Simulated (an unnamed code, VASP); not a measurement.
# NiRu35 in two plane-wave programs

Aim: how closely do two programs agree when they are given the same cell, functional and k mesh? The structure shown is the end of the VASP relaxation below.

Program: the unnamed code. Level of theory: plane waves, with VASP 6.6.1 beside it; single point at PBEsol. Results are calculated unless marked as measured.

**1. Starting point**

The cell holds 36 atoms: 1 Ni and 35 Ru. Its edges and angles: a = 8.058 Å, b = 8.058 Å, c = 8.466 Å, α = 90.0°, β = 90.0°, γ = 120.0°. It derives from Ru. Nearest the centre at fractional (0.000, 0.000, 0.000): Ni1 at 0.00 Å, Ru36 at 2.62 Å, Ru35 at 2.62 Å, Ru20 at 2.62 Å, Ru19 at 2.62 Å, Ru23 at 2.62 Å, Ru24 at 2.62 Å, Ru9 at 2.69 Å.

**2. VASP: relaxation, PBEsol**

This run makes the geometry at which the two programs are then compared.

Lines of VASP's logs that name or quote its potential files are left out.

INCAR

```
SYSTEM = NiRu35
PREC = Normal
ENCUT = 300
EDIFF = 1E-05
NELM = 120
ISMEAR = 1
SIGMA = 0.2
LREAL = Auto
ALGO = Fast
GGA = PS
NBANDS = 176
ISPIN = 2
MAGMOM = 0.6 0 0 0 0 0 0 0 0 0 0 0 0 0 0 0 0 0 0 0 0 0 0.6 0.6 0 0 0 0 0 0 0 0 0 0 0 0.6
LASPH = .TRUE.
LMAXMIX = 4
LORBIT = 11
LWAVE = .FALSE.
LCHARG = .TRUE.
KPAR = 4
NCORE = 2
IBRION = 2
NSW = 50
ISIF = 2
EDIFFG = -0.03
POTIM = 0.4
MAXMIX = 40
ISYM = 2
```

POSCAR

```
NiRu35
1.0
    8.0578742850      0.0000000000      0.0000000000
   -4.0289371425      6.9783238314      0.0000000000
    0.0000000000      0.0000000000      8.4663850382
Ni Ru
1 35
Direct
    0.0000000000      0.0000000000      0.0000000000
    0.0000000000      0.0000000000      0.5000000000
    0.0000000000      0.3333333300      0.0000000000
    0.0000000000      0.3333333300      0.5000000000
    0.0000000000      0.6666666700      0.0000000000
    0.0000000000      0.6666666700      0.5000000000
    0.3333333300      0.0000000000      0.0000000000
    0.3333333300      0.0000000000      0.5000000000
    0.3333333300      0.3333333300      0.0000000000
    0.3333333300      0.3333333300      0.5000000000
    0.3333333300      0.6666666700      0.0000000000
    0.3333333300      0.6666666700      0.5000000000
    0.6666666700      0.0000000000      0.0000000000
    0.6666666700      0.0000000000      0.5000000000
    0.6666666700      0.3333333300      0.0000000000
    0.6666666700      0.3333333300      0.5000000000
    0.6666666700      0.6666666700      0.0000000000
    0.6666666700      0.6666666700      0.5000000000
    0.1111111100      0.2222222200      0.2500000000
    0.1111111100      0.2222222200      0.7500000000
    0.1111111100      0.5555555600      0.2500000000
    0.1111111100      0.5555555600      0.7500000000
    0.1111111100      0.8888888900      0.2500000000
    0.1111111100      0.8888888900      0.7500000000
    0.4444444400      0.2222222200      0.2500000000
    0.4444444400      0.2222222200      0.7500000000
    0.4444444400      0.5555555600      0.2500000000
    0.4444444400      0.5555555600      0.7500000000
    0.4444444400      0.8888888900      0.2500000000
    0.4444444400      0.8888888900      0.7500000000
    0.7777777800      0.2222222200      0.2500000000
    0.7777777800      0.2222222200      0.7500000000
    0.7777777800      0.5555555600      0.2500000000
    0.7777777800      0.5555555600      0.7500000000
    0.7777777800      0.8888888900      0.2500000000
    0.7777777800      0.8888888900      0.7500000000
```

KPOINTS

```
Automatic mesh
0
Gamma
5 5 4
0 0 0
```

Potentials, in the order of the species: Ni and Ru (PBE family, release 64).

On the command line:

```
$ mpirun -np 8 vasp_std
```

Numbers of over 12 decimals in the logs are rounded to 6 here.

The log of the run:

```text
[banner, memory and clock lines left out]
running    8 mpi-ranks, on    1 nodes
[...]
|                                                                             |
|               ----> ADVICE to this user running VASP <----                  |
|                                                                             |
|     You enforced a specific xc type in the INCAR file but a different       |
|     [... a line on the potential file left out ...]
|     I HOPE YOU KNOW WHAT YOU ARE DOING!                                     |
|                                                                             |

 LDA part: xc-table for (Slater+PW92), standard interpolation
 POSCAR, INCAR and KPOINTS ok, starting setup
[...]
entering main loop
       N       E                     dE             d eps       ncg     rms          rms(c)
DAV:   1     0.135244955652E+04    0.13524E+04   -0.93700E+04 35912   0.103E+03
DAV:   2    -0.244389891948E+03   -0.15968E+04   -0.14971E+04 36696   0.279E+02
DAV:   3    -0.385080938509E+03   -0.14069E+03   -0.13080E+03 51880   0.716E+01
DAV:   4    -0.393015437137E+03   -0.79345E+01   -0.76713E+01 48592   0.171E+01
[...]
RMM:  24    -0.363070477494E+03    0.14889E-03   -0.31559E-04 40501   0.453E-02    0.539E-02
RMM:  25    -0.363070476820E+03    0.67403E-06   -0.15855E-04 34922   0.162E-02    0.243E-02
RMM:  26    -0.363070475095E+03    0.17253E-05   -0.34347E-05 24796   0.129E-02
   1 F= -.36307048E+03 E0= -.36308308E+03  d E =-.363070E+03  mag=    -0.0002
[... from here on, the cycles between the ionic steps are left out ...]
   2 F= -.36308243E+03 E0= -.36309519E+03  d E =-.119558E-01  mag=     0.0001
   3 F= -.36308268E+03 E0= -.36309546E+03  d E =-.122090E-01  mag=     0.0000
   4 F= -.36308273E+03 E0= -.36309550E+03  d E =-.122544E-01  mag=     0.0000
   5 F= -.36308307E+03 E0= -.36309588E+03  d E =-.339584E-03  mag=     0.0000
   6 F= -.36308309E+03 E0= -.36309589E+03  d E =-.359143E-03  mag=     0.0001
   7 F= -.36308310E+03 E0= -.36309591E+03  d E =-.373564E-03  mag=     0.0001
   8 F= -.36308269E+03 E0= -.36309547E+03  d E =0.413533E-03  mag=    -0.0002
   9 F= -.36308317E+03 E0= -.36309597E+03  d E =-.683870E-04  mag=    -0.0000
[...]
reached required accuracy - stopping structural energy minimisation
```

OUTCAR, selected parts (step 2):

```text
  Total       -9.3917126     -9.3880703     -2.5396267      0.0031220      0.0000410      0.0000229
  in kB      -31.6071805    -31.5949225     -8.5469439      0.0105069      0.0001381      0.0000770
  external PRESSURE =     -23.9163489 kB  Pullay stress =       0.0000000 kB

 POSITION                                       TOTAL-FORCE (eV/Angst)
 -----------------------------------------------------------------------------------
      0.00000      0.00000      0.00000        -0.000015     -0.000003     -0.000006
      0.00000      0.00000      4.23319        -0.000018     -0.000014      0.000010
     -1.34623      2.33263      0.00000        -0.001892      0.000207     -0.000001
     -1.33897      2.33004      4.23319         0.003923     -0.009098      0.000000
     -2.68194      4.64613      0.00000        -0.000765     -0.001744     -0.000001
     -2.68055      4.65372      4.23319        -0.005924      0.007961      0.000005
     -1.33570      6.97788      0.00000         0.001133      0.001513     -0.000004
     -1.34157      6.97289      4.23319        -0.009848      0.001128      0.000001
      1.34623      2.33262      0.00000         0.001847      0.000156     -0.000008
      1.33897      2.33004      4.23319        -0.003940     -0.009104      0.000010
     -0.00000      4.65222      0.00000        -0.000004     -0.000001     -0.000012
      0.00000      4.65222      4.23319         0.000004      0.000006      0.000010
      1.33570      6.97788      0.00000        -0.001112      0.001521     -0.000000
      1.34157      6.97289      4.23319         0.009855      0.001134      0.000010
[...]
-----------------------------------------------------------------------------------
    total drift:                                0.000003     -0.000008     -0.000004

  FREE ENERGIE OF THE ION-ELECTRON SYSTEM (eV)
  ---------------------------------------------------
  free  energy   TOTEN  =      -363.0831714364 eV

  energy  without entropy=     -363.1215767574  energy(sigma->0) =     -363.09597321

 reached required accuracy - stopping structural energy minimisation

 magnetization (x)
# of ion       s       p       d       tot
------------------------------------------
    1       -0.000  -0.000   0.000   0.000
    2        0.000  -0.000  -0.000  -0.000
    3       -0.000  -0.000  -0.000  -0.000
    4        0.000   0.000  -0.000   0.000
    5       -0.000  -0.000  -0.000  -0.000
    6        0.000  -0.000  -0.000  -0.000
    7       -0.000  -0.000  -0.000  -0.000
    8       -0.000  -0.000  -0.000  -0.000
    9        0.000  -0.000   0.000   0.000
   10        0.000   0.000   0.000   0.000
   11       -0.000  -0.000   0.000   0.000
   12        0.000   0.000   0.000   0.000
   13       -0.000  -0.000   0.000  -0.000
[...]
--------------------------------------------------
tot         -0.000  -0.000   0.000   0.000

[... 1 further part left out ...]
```

The moments of the start collapse, so the state is non-magnetic; other starts or orders were not tried. The PAW data sets were made with PBE, which is usual practice but a small mismatch for other functionals.

[end of part 1 of 2]

[Lines on the potential files, build, host, timing and source positions are cut from VASP's logs without a mark.]

[Logs are printed without paths, hosts, clocks, repeated set-up lines and the standing remarks that a program may print on its own settings, such as how far it seeks lower states.]

[Hosts, paths, dates, database ids (printed as entryN), source tags and the programs' standing remarks are cut or masked in the printed files.]
